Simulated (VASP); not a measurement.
# RuRh (an interface model) in VASP: work function with PBEsol

Aim: the work function of RuRh (an interface model) with PBEsol.

All numbers are computed with VASP 6.6.1; they aren't measurements. Logs are shortened: lines on timing, memory, paths and dates and some standing lists are left out, and cuts for length are marked.

## Step 1: The crystal as given

The cell holds a interface, 8 atoms: a = 2.690 Å, b = 2.690 Å, c = 27.670 Å, α = 90.00°, β = 90.00°, γ = 120.00°.

The cell was built by a generator and needn't be a form met in nature.

## Step 2: Work function, PBEsol

INCAR

```
SYSTEM = RuRh
  PREC = Accurate
  ENCUT = 520
  EDIFF = 1E-6
  ISMEAR = 1
  SIGMA = 0.1
  LREAL = .False.
  LASPH = .True.
  NELM = 60
  ALGO = Normal
  ISIF = 2
  LWAVE = .False.
  LCHARG = .True.
  LDIPOL = .True.
  IDIPOL = 3
  DIPOL = 0.5 0.5 0.499
  GGA = PS
  LVHAR = .True.
  LVACPOTAV = .True.
  KPAR = 2
```

KPOINTS

```
regular mesh
0
Gamma
  14 14 1
  0 0 0
```

POSCAR

```
RuRh                                    
1.0
    2.6898417900      0.0000000000      0.0000000000
   -1.3449209000      2.3294712900      0.0000000000
    0.0000000000      0.0000000000     27.6699343500
  Ru              Rh            
     4     4
Selective dynamics
Direct
     0.3333330000000032    0.6666669999999968    0.2168418600000024   F   F   F
     0.6666669999999968    0.3333330000000032    0.2914102742803604   T   T   T
     0.3333330000000032    0.6666669999999968    0.3678091422961308   T   T   T
     0.6666669999999968    0.3333330000000032    0.4435380666576624   T   T   T
     0.6666669999999968    0.3333330000000032    0.5318710410999246   T   T   T
     0.3333340000000007    0.6666659999999993    0.6104997480245424   T   T   T
     0.0000000000000000    0.0000000000000000    0.6889324795618289   T   T   T
     0.6666669999999968    0.3333330000000032    0.7656205533966971   T   T   T
```

Potentials or basis: VASP PAW PBE potentials, release 64 (Ru_pv, Rh_pv).

Launch:

```console
$ cat potpaw_PBE.64/Ru_pv/POTCAR potpaw_PBE.64/Rh_pv/POTCAR > POTCAR
$ mpirun -np 2 vasp_std > vasp.out
```

OUTCAR:

```text
SYSTEM = RuRh
   PREC = Accurate
   ENCUT = 520
   EDIFF = 1E-6
   ISMEAR = 1
   LREAL = .False.
   LASPH = .True.
   NELM = 60
   ISIF = 2
   GGA = PS

 ion  position               nearest neighbor table
   1  0.333  0.667  0.217-   2 2.58   2 2.58   2 2.58
   2  0.667  0.333  0.291-   1 2.58   1 2.58   1 2.58   3 2.62   3 2.62   3 2.62
   3  0.333  0.667  0.368-   4 2.61   4 2.61   4 2.61   2 2.62   2 2.62   2 2.62
   4  0.667  0.333  0.444-   5 2.44   3 2.61   3 2.61   3 2.61
   5  0.667  0.333  0.532-   4 2.44   6 2.67   6 2.67   6 2.67
   6  0.333  0.667  0.610-   7 2.67   7 2.67   7 2.67   5 2.67   5 2.67   5 2.67
   7  0.000  0.000  0.689-   8 2.63   8 2.63   8 2.63   6 2.67   6 2.67   6 2.67
   8  0.667  0.333  0.766-   7 2.63   7 2.63   7 2.63

  LATTYP: Found a hexagonal cell.
 ALAT       =     2.6898417900
 C/A-ratio  =    10.2868259586

  Lattice vectors:

 A1 = (   2.6898417900,   0.0000000000,   0.0000000000)
 A2 = (  -1.3449209000,   2.3294712900,   0.0000000000)
 A3 = (   0.0000000000,   0.0000000000,  27.6699343500)

Analysis of symmetry for initial positions (statically):
=====================================================================
 Subroutine PRICEL returns:
 Original cell was already a primitive cell.

 Routine SETGRP: Setting up the symmetry group for a
 hexagonal supercell.

 Subroutine GETGRP returns: Found  6 space group operations
 (whereof  6 operations were pure point group operations)
 out of a pool of 24 trial point group operations.

The static configuration has the point symmetry C_3v.

Analysis of symmetry for dynamics (positions and initial velocities):
=====================================================================
 Subroutine PRICEL returns:
 Original cell was already a primitive cell.

 Routine SETGRP: Setting up the symmetry group for a
 hexagonal supercell.

 Subroutine GETGRP returns: Found  6 space group operations
 (whereof  6 operations were pure point group operations)
 out of a pool of 24 trial point group operations.

The dynamic configuration has the point symmetry C_3v.

Analysis of constrained symmetry for selective dynamics:
=====================================================================
 Subroutine PRICEL returns:
 Original cell was already a primitive cell.

 Routine SETGRP: Setting up the symmetry group for a
 hexagonal supercell.

 Subroutine GETGRP returns: Found  6 space group operations
 (whereof  6 operations were pure point group operations)
 out of a pool of 24 trial point group operations.

The constrained configuration has the point symmetry C_3v.

 Subroutine INISYM returns: Found  6 space group operations
 (whereof  6 operations are pure point group operations),
 and found     1 'primitive' translations

----------------------------------------------------------------------------------------

                                     Primitive cell

  volume of cell :     173.3773

  direct lattice vectors                    reciprocal lattice vectors
     2.689841790  0.000000000  0.000000000     0.371769077  0.214640981  0.000000000
    -1.344920900  2.329471290  0.000000000     0.000000000  0.429281960  0.000000000
     0.000000000  0.000000000 27.669934350     0.000000000  0.000000000  0.036140310

  length of vectors
     2.689841790  2.689841765 27.669934350     0.429281955  0.429281960  0.036140310

  position of ions in fractional coordinates (direct lattice)
     0.333333000  0.666667000  0.216841860
     0.666667000  0.333333000  0.291410274
     0.333333000  0.666667000  0.367809142
     0.666667000  0.333333000  0.443538067
     0.666667000  0.333333000  0.531871041
     0.333334000  0.666666000  0.610499748
     0.000000000  0.000000000  0.688932480
     0.666667000  0.333333000  0.765620553

  ion indices of the primitive-cell ions
   primitive index   ion index
                 1           1
                 2           2
                 3           3
                 4           4
                 5           5
                 6           6
                 7           7
                 8           8

----------------------------------------------------------------------------------------

 KPOINTS: regular mesh

Automatic generation of k-mesh.
 Grid dimensions read from file:
 generate k-points for:   14   14    1

 Generating k-lattice:

  Cartesian coordinates                     Fractional coordinates (reciprocal lattice)
     0.026554934  0.015331499  0.000000000     0.071428571  0.000000000  0.000000000
     0.000000000  0.030662997  0.000000000     0.000000000  0.071428571  0.000000000
     0.000000000  0.000000000  0.036140310     0.000000000  0.000000000  1.000000000

  Length of vectors
     0.030662997  0.030662997  0.036140310

  Shift w.r.t. Gamma in fractional coordinates (k-lattice)
     0.000000000  0.000000000  0.000000000

 Subroutine IBZKPT returns following result:
 ===========================================

 Found     24 irreducible k-points:

 Following reciprocal coordinates:
            Coordinates               Weight
  0.000000  0.000000  0.000000      1.000000
  0.071429  0.000000  0.000000      6.000000
  0.142857  0.000000  0.000000      6.000000
  0.214286  0.000000  0.000000      6.000000
  0.285714 -0.000000  0.000000      6.000000
  0.357143 -0.000000  0.000000      6.000000
[... 16 lines left out ...]
  0.285714  0.285714  0.000000      6.000000
  0.357143  0.285714  0.000000      6.000000
   k-points           NKPTS =     24   k-points in BZ     NKDIM =     24   number of bands    NBANDS=     69
   number of dos      NEDOS =    301   number of ions     NIONS =      8
   total plane-waves  NPLWV =  84000
   dimension x,y,z NGX =    20 NGY =   20 NGZ =  210
   dimension x,y,z NGXF=    40 NGYF=   40 NGZF=  420
   ions per type =               4   4
   NGX,Y,Z   is equivalent  to a cutoff of  12.36, 12.36, 12.62 a.u.
   NGXF,Y,Z  is equivalent  to a cutoff of  24.72, 24.72, 25.23 a.u.
 SYSTEM =  RuRh
   PREC   = accura    normal or accurate (medium, high low for compatibility)
   ISTART =      0    job   : 0-new  1-cont  2-samecut
   ICHARG =      2    charge: 1-file 2-atom 10-const
   ISPIN  =      1    spin polarized calculation?
   LNONCOLLINEAR =      F non collinear calculations
   LSORBIT =      F    spin-orbit coupling
   LASPH  =      T    aspherical Exc in radial PAW
   ENCUT  =  520.0 eV  38.22 Ry    6.18 a.u.   5.00  5.00 51.45*2*pi/ulx,y,z
   NELM   =     60;   NELMIN=  2; NELMDL= -5     # of ELM steps
   EDIFF  = 0.1E-05   stopping-criterion for ELM
   LREAL  =      F    real-space projection
   EDIFFG = 0.1E-04   stopping-criterion for IOM
   NSW    =      0    number of steps for IOM
   IBRION =     -1    ionic relax: 0-MD 1-quasi-New 2-CG
   NFREE  =      0    steps in history (QN), initial steepest desc. (CG)
   ISIF   =      2    stress and relaxation
   ISYM   =      2    0-nonsym 1-usesym 2-fastsym
   POTIM  = 0.5000    time-step for ionic-motion
   TEBEG  =    0.0;   TEEND  =   0.0 temperature during run
   PSTRESS=    0.0 pullay stress
   NELECT =     116.0000    total number of electrons
   NUPDOWN=      -1.0000    fix difference up-down
   EMIN   =  10.00;   EMAX   =-10.00  energy-range for DOS
   EFERMI =   0.00;   METHOD = LEGACY
   ISMEAR =     1;   SIGMA  =   0.10  broadening in eV -4-tet -1-fermi 0-gaus
   EFERMI_NEDOS =   21; number of points for ismear=-14 and -15
   IALGO  =     38    algorithm
   IMIX   =      4    mixing-type and parameters
     AMIX     =   0.40;   BMIX     =  1.00
     AMIX_MAG =   1.60;   BMIX_MAG =  1.00
  volume/ion in A,a.u.               =      21.67       146.25
  Fermi-wavevector in a.u.,A,eV,Ry     =   1.431847  2.705799 27.894489  2.050187
  Thomas-Fermi vector in A             =   2.551539
   LORBIT       =      0    0 simple, 1 ext, 2 COOP (PROOUT), +10 PAW based schemes
   GGA     = PS    functional components
   LHFCALC =     F    Hartree Fock is set to
   AEXX    =    0.0000 exact exchange contribution
   IVDW    =     0    specifies the selected vdW correction
   LEPSILON=     F    determine dielectric tensor
   LRPA    =     F    only Hartree local field effects (RPA)
 non-spin polarized calculation
 Methfessel and Paxton  Order N= 1 SIGMA  =   0.10
  energy-cutoff  :      520.00
  volume of cell :      173.38
 maximum number of plane-waves:      4731
 NGX is ok and might be reduce to    20
   NGX =  9   NGY =  9   NGZ =103

 dipolmoment           0.000000      0.000000     -0.000843 electrons x Angstroem

 number of electron     116.0000023 magnetization

 dipolmoment           0.000000      0.000000      0.003854 electrons x Angstroem

 Free energy of the ion-electron system (eV)
  ---------------------------------------------------
  ext. energy  EPLUGINS =         0.00000000
  ---------------------------------------------------
  free energy    TOTEN  =       -70.52586776 eV

  energy without entropy =      -70.53020676  energy(sigma->0) =      -70.52731409

 E-fermi :   5.7976     XC(G=0):  -9.6685

 val. band max:        5.7704706266   @ k =   0.0714   0.0714   0.0000
 cond. band min:       5.7995654775   @ k =   0.3571   0.2143   0.0000
 fundamental gap:      0.0290948509
 Fermi energy:         5.7976407797

 k-point     1 :       0.0000    0.0000    0.0000
  band No.  band energies     occupation
      1     -41.2413      2.00000
      2     -40.9306      2.00000
      3     -40.6624      2.00000
      4     -40.6624      2.00000
      5     -40.6049      2.00000
      6     -40.5518      2.00000
[... 61 lines left out ...]
     68       6.5759     -0.00000
     69       6.8786     -0.00000
[... 1654 lines left out ...]
     68      12.8650      0.00000
     69      13.1762      0.00000

------------------------ aborting loop because EDIFF is reached ----------------------------------------

  FORCE on cell =-STRESS in cart. coord.  units (eV):
  Direction    XX          YY          ZZ          XY          YZ          ZX
  --------------------------------------------------------------------------------------
  -------------------------------------------------------------------------------------
  Total       -4.9205933     -4.9205931     -0.1392796      0.0000000      0.0000000      0.0000000
  in kB      -45.4711381    -45.4711368     -1.2870813      0.0000001      0.0000000      0.0000000
  external PRESSURE =     -30.7431188 kB  Pullay stress =       0.0000000 kB

 VOLUME and BASIS-vectors are now :
 -----------------------------------------------------------------------------
  energy-cutoff  :      520.00
  volume of cell :      173.38
      direct lattice vectors                 reciprocal lattice vectors
     2.689841790  0.000000000  0.000000000     0.371769077  0.214640981  0.000000000
    -1.344920900  2.329471290  0.000000000     0.000000000  0.429281960  0.000000000
     0.000000000  0.000000000 27.669934350     0.000000000  0.000000000  0.036140310

 POSITION                                       TOTAL-FORCE (eV/Angst)
 -----------------------------------------------------------------------------------
     -0.00000      1.55298      6.00000         0.000000     -0.000000     -0.000621
      1.34492      0.77649      8.06330        -0.000000     -0.000000      0.002748
     -0.00000      1.55298     10.17725        -0.000000     -0.000000      0.009390
      1.34492      0.77649     12.27267         0.000000      0.000000     -0.001794
      1.34492      0.77649     14.71684         0.000000     -0.000000      0.002376
      0.00000      1.55298     16.89249        -0.000000     -0.000000     -0.004153
      0.00000      0.00000     19.06272         0.000000     -0.000000     -0.004629
      1.34492      0.77649     21.18467        -0.000000     -0.000000     -0.003316
 -----------------------------------------------------------------------------------
    total drift:                               -0.005464      0.003154      0.005969

  FREE ENERGIE OF THE ION-ELECTRON SYSTEM (eV)
  ---------------------------------------------------
  free  energy   TOTEN  =       -70.5258677568 eV

  energy  without entropy=      -70.5302067639  energy(sigma->0) =      -70.52731409

 vacuum level on the upper side and lower side of the slab        11.093        10.982
```

It took 7.3 min on 2 MPI ranks of Intel Xeon Platinum 8488C (Sapphire Rapids), shared host; peak memory 0.4 GiB.

Results:

| Quantity | Value |
| --- | --- |
| Free energy | -70.5259 eV |
| Largest force | 0.009 eV/Å |
| Band gap on the k mesh | none (metal or under the smearing width) |
| Work function of the upper face | 5.30 eV |
| Work function of the lower face | 5.18 eV |

Forces on the atoms (eV/Å):
```
Ru   0.000  0.000 -0.001
Ru   0.000  0.000  0.003
Ru   0.000  0.000  0.009
Ru   0.000  0.000 -0.002
Rh   0.000  0.000  0.002
Rh   0.000  0.000 -0.004
Rh   0.000  0.000 -0.005
Rh   0.000  0.000 -0.003
```

Levels at points of the mesh, in eV from the Fermi level:
```csv
k point,band 53,band 54,band 55,band 56,band 57,band 58,band 59,band 60,band 61,band 62
"(0.00, 0.00, 0.00)",-2.12,-1.29,-1.16,-1.16,-0.97,-0.97,-0.81,-0.81,-0.41,-0.32
"(0.50, 0.00, 0.00)",0.48,0.50,0.59,0.76,0.93,1.06,1.32,1.45,1.51,1.72
```

Caveat: the PAW data sets were made with another functional, which shifts forces and pressure a little.
